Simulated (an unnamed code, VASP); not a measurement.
# Cross-check of ZrPbO3 between VASP and the unnamed code

Aim: how closely do two programs agree when they are given the same cell, functional and k mesh? The cell is generated by rule, not measured, and may not be a known phase. The cell is taken from a series of runs on this material, whose earlier steps may have relaxed, scaled, displaced or heated it; both programs get it as it stands.

Main program and level: unnamed code; plane waves, with VASP 6.6.1 beside it; PBEsol.

## (1) Starting point

The structure is cubic, space group Pm-3m (No. 221). Conventional cell: a = 4.141 Å, b = 4.141 Å, c = 4.141 Å, α = 90.00°, β = 90.00°, γ = 90.00°. Pb has 12 O at 2.93 Å nearest. Zr has 6 O at 2.07 Å nearest. Nearest to O lie 2 Zr at 2.07 Å. Farther neighbours and most contacts between anions are not listed.

Structure file:

```cif
data_structure
_symmetry_space_group_name_H-M 'P 1'
_symmetry_Int_Tables_number 1
_cell_length_a 4.1411
_cell_length_b 4.1411
_cell_length_c 4.1411
_cell_angle_alpha 90.000
_cell_angle_beta 90.000
_cell_angle_gamma 90.000
_cell_volume 71.02
loop_
_atom_site_label
_atom_site_type_symbol
_atom_site_fract_x
_atom_site_fract_y
_atom_site_fract_z
_atom_site_occupancy
Pb1 Pb 0.00000 0.00000 0.00000 1
Zr2 Zr 0.50000 0.50000 0.50000 1
O3 O 0.50000 0.50000 0.00000 1
O4 O 0.50000 0.00000 0.50000 1
O5 O 0.00000 0.50000 0.50000 1
```

## (2) VASP: zone-centre phonons, PBEsol

Second derivatives magnify differences that forces hide, and they need a tight electronic threshold.

Lines of VASP's logs that name or quote its potential files are left out.

Input file INCAR:

```
SYSTEM = ZrPbO3
PREC = Accurate
ENCUT = 600
EDIFF = 1E-08
NELM = 120
ISMEAR = 0
SIGMA = 0.01
LREAL = .FALSE.
ALGO = Normal
GGA = PS
NBANDS = 28
LASPH = .TRUE.
LORBIT = 11
LWAVE = .FALSE.
LCHARG = .FALSE.
ISIF = 2
IBRION = 8
LEPSILON = .TRUE.
GGA_COMPAT = .FALSE.
EFERMI = MIDGAP
KPAR = 2
```

Input file POSCAR:

```
ZrPbO3
1.0
    4.1411122054      0.0000000000      0.0000000000
    0.0000000000      4.1411122054      0.0000000000
    0.0000000000      0.0000000000      4.1411122054
Pb Zr O
1 1 3
Direct
    0.0000000000      0.0000000000      0.0000000000
    0.5000000000      0.5000000000      0.5000000000
    0.5000000000      0.5000000000      0.0000000000
    0.5000000000      0.0000000000      0.5000000000
    0.0000000000      0.5000000000      0.5000000000
```

Input file KPOINTS:

```
Automatic mesh
0
Gamma
12 12 12
0 0 0
```

The projector-augmented-wave data sets are Pb_d, Zr_sv and O (PBE family, release 64).

The run is started by

```console
> mpirun -np 2 vasp_std
```

Numbers of over 12 decimals in the logs are rounded to 6 here.

The program printed:

```text
[banner, memory and clock lines left out]
running    2 mpi-ranks, on    1 nodes
 distrk:  each k-point on    1 cores,    2 groups
 distr:  one band on    1 cores,    1 groups

 POSCAR found type information on POSCAR PbZrO
 POSCAR found :  3 types and       5 ions
|                                                                             |
|               ----> ADVICE to this user running VASP <----                  |
|                                                                             |
|     You enforced a specific xc type in the INCAR file but a different       |
|     [... a line on the potential file left out ...]
|     I HOPE YOU KNOW WHAT YOU ARE DOING!                                     |
|                                                                             |

 LDA part: xc-table for (Slater+PW92), standard interpolation
 POSCAR, INCAR and KPOINTS ok, starting setup
 FFT: planning ... GRIDC
 FFT: planning ... GRID_SOFT
 FFT: planning ... GRID
 WAVECAR not read
 entering main loop
       N       E                     dE             d eps       ncg     rms          rms(c)
DAV:   1     0.571103655826E+03    0.57110E+03   -0.24611E+04  4712   0.197E+03
DAV:   2     0.232919254320E+02   -0.54781E+03   -0.52389E+03  5152   0.532E+02
DAV:   3    -0.441387329914E+02   -0.67431E+02   -0.65569E+02  6272   0.186E+02
DAV:   4    -0.486712632439E+02   -0.45325E+01   -0.45228E+01  7864   0.379E+01
DAV:   5    -0.488030079485E+02   -0.13174E+00   -0.13170E+00  6084   0.578E+00    0.307E+01
DAV:   6    -0.413847608454E+02    0.74182E+01   -0.42040E+01  5872   0.420E+01    0.135E+01
DAV:   7    -0.411834299410E+02    0.20133E+00   -0.32322E+00  5900   0.110E+01    0.889E+00
DAV:   8    -0.411032407461E+02    0.80189E-01   -0.38723E-01  6608   0.639E+00    0.109E+00
DAV:   9    -0.411015941706E+02    0.16466E-02   -0.52837E-02  6284   0.140E+00    0.456E-01
DAV:  10    -0.411018427449E+02   -0.24857E-03   -0.54319E-03  5792   0.889E-01    0.215E-01
DAV:  11    -0.411018524741E+02   -0.97292E-05   -0.47773E-04  6400   0.273E-01    0.459E-02
DAV:  12    -0.411018542596E+02   -0.17855E-05   -0.39416E-05  6264   0.531E-02    0.876E-03
DAV:  13    -0.411018560287E+02   -0.17691E-05   -0.60752E-06  6548   0.299E-02    0.542E-03
DAV:  14    -0.411018552913E+02    0.73742E-06   -0.10723E-06  6588   0.111E-02    0.790E-04
DAV:  15    -0.411018552882E+02    0.30996E-08   -0.57012E-08  5884   0.171E-03
   1 F= -.41101855E+02 E0= -.41101855E+02  d E =0.000000E+00
 Linear response reoptimize wavefunctions to high precision
DAV:   1    -0.411018553015E+02   -0.13268E-07   -0.33947E-09  3792   0.633E-04
DAV:   2    -0.411018553015E+02   -0.16371E-10   -0.55941E-10  2556   0.199E-04
 Linear response G [H, r] |phi>, progress :
  Direction:   1
       N       E                     dE             d eps       ncg     rms
RMM:   1    -0.166486745852E+03   -0.16649E+03    0.78326E+02  8591   0.166E+02
RMM:   2    -0.154536515611E+03    0.11950E+02   -0.57469E+01  8555   0.439E+01
RMM:   3    -0.155154787070E+03   -0.61827E+00   -0.92351E+00  9346   0.155E+01
RMM:   4    -0.155536756348E+03   -0.38197E+00   -0.32615E+00 10224   0.711E+00
RMM:   5    -0.155755370850E+03   -0.21861E+00   -0.12115E+00 10892   0.313E+00
RMM:   6    -0.155809954242E+03   -0.54583E-01   -0.36786E-01 11150   0.158E+00
RMM:   7    -0.155825336553E+03   -0.15382E-01   -0.11578E-01 11316   0.807E-01
RMM:   8    -0.155830295884E+03   -0.49593E-02   -0.42440E-02 11404   0.446E-01
RMM:   9    -0.155831980570E+03   -0.16847E-02   -0.33816E-02 11462   0.246E-01
RMM:  10    -0.155832569416E+03   -0.58885E-03   -0.11997E-02 11295   0.146E-01
RMM:  11    -0.155832799746E+03   -0.23033E-03   -0.11280E-02 11055   0.898E-02
RMM:  12    -0.155832751404E+03    0.48342E-04   -0.80502E-03 10679   0.586E-02
RMM:  13    -0.155833019230E+03   -0.26783E-03   -0.66489E-03 10414   0.386E-02
RMM:  14    -0.155832939439E+03    0.79791E-04   -0.92260E-03 10151   0.268E-02
[...]
RMM:  18    -0.155833084186E+03   -0.41305E-04   -0.12739E-03  9316   0.692E-03
RMM:  19    -0.155833058995E+03    0.25191E-04    0.60962E-04  9124   0.517E-03
RMM:  20    -0.155833072784E+03   -0.13789E-04   -0.16428E-04  8974   0.395E-03
RMM:  21    -0.155833059826E+03    0.12959E-04    0.74946E-04  8816   0.311E-03
RMM:  22    -0.155833070120E+03   -0.10294E-04    0.72739E-04  8673   0.251E-03
RMM:  23    -0.155833064733E+03    0.53870E-05    0.13295E-03  8595   0.211E-03
RMM:  24    -0.155833066582E+03   -0.18495E-05    0.98439E-04  8449   0.180E-03
RMM:  25    -0.155833066386E+03    0.19614E-06    0.11567E-03  8303   0.160E-03
[...]
RMM:  17    -0.123920295947E+01    0.16122E-06   -0.82326E-06 20909   0.972E-04    0.672E-05
RMM:  18    -0.123920409231E+01   -0.11328E-05   -0.57638E-06 20468   0.687E-04    0.446E-05
RMM:  19    -0.123920472804E+01   -0.63572E-06   -0.41902E-06 19631   0.479E-04    0.318E-05
RMM:  20    -0.123920564103E+01   -0.91299E-06   -0.27343E-06 20171   0.356E-04    0.331E-05
RMM:  21    -0.123920572202E+01   -0.80994E-07   -0.19620E-06 15689   0.245E-04    0.856E-06
 change of polarisation eV/A/(eV/A) component  3 :     0.114     0.054     2.338
 dielectric tensor                  component  3 :     0.290     0.137     6.958
 Linear response DOF=           4
 Linear response progress:
  Degree of freedom:   1/  4
[...]
RMM:   7    -0.723489132833E+00    0.13104E-04   -0.76609E-05 26452   0.265E-02    0.141E-03
RMM:   8    -0.723497725706E+00   -0.85929E-05   -0.29576E-05 26726   0.142E-02    0.570E-04
RMM:   9    -0.723505769258E+00   -0.80436E-05   -0.15530E-05 27206   0.833E-03    0.270E-04
RMM:  10    -0.723510865714E+00   -0.50965E-05   -0.84226E-06 26909   0.546E-03    0.208E-04
RMM:  11    -0.723516806322E+00   -0.59406E-05   -0.94206E-06 26195   0.388E-03    0.100E-04
RMM:  12    -0.723519546162E+00   -0.27398E-05   -0.92354E-06 26826   0.291E-03    0.642E-05
RMM:  13    -0.723522333616E+00   -0.27875E-05   -0.52474E-06 26076   0.232E-03    0.205E-05
RMM:  14    -0.723522745024E+00   -0.41141E-06   -0.56891E-06 27763   0.186E-03    0.560E-05
RMM:  15    -0.723522359444E+00    0.38558E-06   -0.53184E-06 26869   0.153E-03    0.115E-04
RMM:  16    -0.723522796978E+00   -0.43753E-06   -0.60982E-06 26516   0.128E-03    0.139E-04
RMM:  17    -0.723523511693E+00   -0.71472E-06   -0.37053E-06 25004   0.110E-03    0.148E-04
RMM:  18    -0.723524303162E+00   -0.79147E-06   -0.43132E-06 24612   0.953E-04    0.149E-04
RMM:  19    -0.723523949372E+00    0.35379E-06   -0.18546E-06 24719   0.816E-04    0.188E-04
RMM:  20    -0.723525199470E+00   -0.12501E-05   -0.24110E-06 24753   0.737E-04    0.167E-04
 first order change of Fermi-energy  -0.31687E-03
 force on displaced ion       2 direction 1 :  -9.791  -0.000   0.000
 Born effective charge ion    2 direction 1 :   5.927   0.000   0.000
 Linear response progress:
  Degree of freedom:   3/  4
       N       E                     dE             d eps       ncg     rms          rms(c)
RMM:   1    -0.375159585410E+00   -0.37516E+00    0.21790E-01 38620   0.261E+00
RMM:   2    -0.365211393754E+00    0.99482E-02   -0.16471E-02 32505   0.589E-01    0.112E-01
RMM:   3    -0.366341840881E+00   -0.11304E-02   -0.26072E-03 32740   0.254E-01    0.600E-02
RMM:   4    -0.367755779210E+00   -0.14139E-02   -0.77920E-04 33569   0.133E-01    0.177E-02
RMM:   5    -0.367751578010E+00    0.42012E-05   -0.16462E-04 37495   0.564E-02    0.478E-03
RMM:   6    -0.367765372987E+00   -0.13795E-04   -0.57197E-05 40872   0.252E-02    0.187E-03
RMM:   7    -0.367749374375E+00    0.15999E-04   -0.19179E-05 41003   0.111E-02    0.913E-04
RMM:   8    -0.367766030280E+00   -0.16656E-04   -0.59257E-06 42395   0.594E-03    0.339E-04
RMM:   9    -0.367760300079E+00    0.57302E-05   -0.29384E-06 41992   0.326E-03    0.194E-04
RMM:  10    -0.367761568784E+00   -0.12687E-05    0.19013E-06 44744   0.189E-03    0.603E-05
RMM:  11    -0.367762507146E+00   -0.93836E-06    0.28083E-06 45091   0.114E-03    0.284E-05
RMM:  12    -0.367762441666E+00    0.65479E-07    0.19419E-06 46490   0.706E-04    0.106E-05
RMM:  13    -0.367762436518E+00    0.51486E-08    0.16154E-06 46522   0.464E-04    0.285E-05
RMM:  14    -0.367762626596E+00   -0.19008E-06    0.92139E-07 42308   0.315E-04    0.120E-05
RMM:  15    -0.367762765301E+00   -0.13871E-06    0.10230E-06 43412   0.218E-04    0.127E-05
RMM:  16    -0.367762855645E+00   -0.90344E-07    0.41890E-07 42986   0.153E-04    0.202E-06
RMM:  17    -0.367762859160E+00   -0.35148E-08    0.55996E-07 43332   0.104E-04    0.814E-06
RMM:  18    -0.367762924056E+00   -0.64896E-07    0.18163E-07 39615   0.753E-05    0.249E-06
RMM:  19    -0.367762945394E+00   -0.21338E-07    0.27924E-07 40638   0.521E-05    0.363E-06
RMM:  20    -0.367762957084E+00   -0.11690E-07    0.62340E-08 37633   0.368E-05    0.282E-06
RMM:  21    -0.367763016294E+00   -0.59211E-07    0.12255E-07 37398   0.289E-05    0.251E-06
RMM:  22    -0.367762966397E+00    0.49897E-07    0.50926E-08 35244   0.214E-05    0.372E-06
RMM:  23    -0.367762992559E+00   -0.26161E-07    0.41832E-08 32775   0.147E-05    0.151E-06
RMM:  24    -0.367762997703E+00   -0.51442E-08    0.26685E-08 28268   0.104E-05    0.145E-06
 first order change of Fermi-energy  -0.38412E-04
 force on displaced ion       3 direction 1 :  -0.549   0.000   0.000
 Born effective charge ion    3 direction 1 :  -2.474   0.000   0.000
 Linear response progress:
  Degree of freedom:   4/  4
       N       E                     dE             d eps       ncg     rms          rms(c)
RMM:   1    -0.389740109322E+00   -0.38974E+00    0.16933E-01 22155   0.271E+00
RMM:   2    -0.373101889045E+00    0.16638E-01   -0.45323E-02 20853   0.679E-01    0.158E-01
RMM:   3    -0.374998955303E+00   -0.18971E-02   -0.62743E-03 20572   0.315E-01    0.967E-02
RMM:   4    -0.377012028227E+00   -0.20131E-02   -0.29983E-03 22014   0.189E-01    0.360E-02
RMM:   5    -0.377453019583E+00   -0.44099E-03   -0.71401E-04 24426   0.929E-02    0.105E-02
RMM:   6    -0.377530546965E+00   -0.77527E-04   -0.21386E-04 24709   0.409E-02    0.400E-03
RMM:   7    -0.377497382400E+00    0.33165E-04   -0.78670E-05 23841   0.216E-02    0.133E-03
RMM:   8    -0.377505872344E+00   -0.84899E-05   -0.35323E-05 25471   0.115E-02    0.804E-04
RMM:   9    -0.377510056995E+00   -0.41847E-05   -0.31463E-05 25619   0.636E-03    0.658E-04
RMM:  10    -0.377513876257E+00   -0.38193E-05   -0.27046E-05 24583   0.402E-03    0.446E-04
RMM:  11    -0.377515362659E+00   -0.14864E-05   -0.13496E-05 25683   0.253E-03    0.256E-04
RMM:  12    -0.377515330500E+00    0.32159E-07   -0.11551E-05 24510   0.165E-03    0.156E-04
RMM:  13    -0.377515258039E+00    0.72460E-07   -0.70943E-06 26266   0.108E-03    0.131E-04
RMM:  14    -0.377515468912E+00   -0.21087E-06   -0.46320E-06 25110   0.744E-04    0.725E-05
[...]
RMM:  19    -0.377515529356E+00   -0.29663E-07   -0.86886E-07 25573   0.119E-04    0.104E-05
RMM:  20    -0.377515575710E+00   -0.46354E-07   -0.59138E-07 23029   0.904E-05    0.335E-06
RMM:  21    -0.377515571011E+00    0.46992E-08   -0.45670E-07 24715   0.607E-05    0.930E-07
RMM:  22    -0.377515574473E+00   -0.34622E-08   -0.23155E-07 22644   0.428E-05    0.570E-06
RMM:  23    -0.377515591421E+00   -0.16948E-07   -0.24079E-07 22395   0.326E-05    0.939E-07
RMM:  24    -0.377515596539E+00   -0.51176E-08   -0.13989E-07 22777   0.222E-05    0.185E-06
RMM:  25    -0.377515599757E+00   -0.32177E-08   -0.11681E-07 20857   0.158E-05    0.149E-06
RMM:  26    -0.377515601158E+00   -0.14010E-08   -0.84670E-08 18562   0.114E-05    0.191E-06
 first order change of Fermi-energy   0.60728E-03
 force on displaced ion       3 direction 3 :   0.000   0.000 -16.093
 Born effective charge ion    3 direction 3 :   0.000   0.000  -4.896
 Born effective charges drift removed
 Linear response finished
```

(Continued in part 2 of 3.)

[Lines on the potential files, build, host, timing and source positions are cut from VASP's logs without a mark.]

[Logs are printed without paths, hosts, clocks, repeated set-up lines and the standing remarks that a program may print on its own settings, such as how far it seeks lower states.]

[Hosts, paths, dates, database ids (printed as entryN), source tags and the programs' standing remarks are cut or masked in the printed files.]

[VASP runs that did not converge can be left out without a line of their own.]
